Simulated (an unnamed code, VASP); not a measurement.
# BiSb in VASP and in the unnamed code

```xyz
2
Lattice="0.0000 3.1104 3.1104 3.1104 0.0000 3.1104 3.1104 3.1104 0.0000" Properties=species:S:1:pos:R:3 pbc="T T T"
Sb    0.0000    0.0000    0.0000
Bi    3.1104    3.1104    3.1104
```

Alike in both runs: task single point; functional PBEsol; k mesh 6 × 6 × 6; occupations gaussian, width 0.05 eV; no spin polarisation.

```csv
,VASP,unnamed code
version,VASP 6.6.1,unnamed code
potentials or method,"VASP PAW PBE potentials, release 64 (Sb, Bi_d), cutoff 500 eV","scalar-relativistic, plane waves, PAW"
valence electrons in the cell,20,30
```

```tsv
	VASP	unnamed code	unnamed code less VASP
gap on the k mesh at the Fermi level (eV)	none	none	-
pressure (GPa)	2.4	2.4	-0.01
```

VASP's potentials were made for PBE, not for PBEsol. A gap of «none» marks a metal or a gap that the smearing closes. VASP's potentials hold 20 valence electrons a cell and the unnamed code's 30, so a difference there can come from the potentials and not from the codes.

Neither program's run includes spin-orbit coupling.

Time and hardware:

|  | VASP | unnamed code |
| --- | --- | --- |
| wall time | not given | 1.3 s |
| run on | 1 core | 1 thread |
| processor | Intel Xeon 6975P-C (Granite Rapids) | Intel Xeon Platinum 8375C (Ice Lake) |
| launch command | `mpirun -np 1 vasp_std > vasp.out` | `dft run input.yaml --threads 1 --pin off --max-ram 1228MiB --backend cpu --events-out ev --progress --plain --runs-dir out` |

Each time is that of a single run on a host shared with other jobs, which can slow it. A time includes anything else that the run computed. The unnamed code was a development build. These times show the scale of the cost.
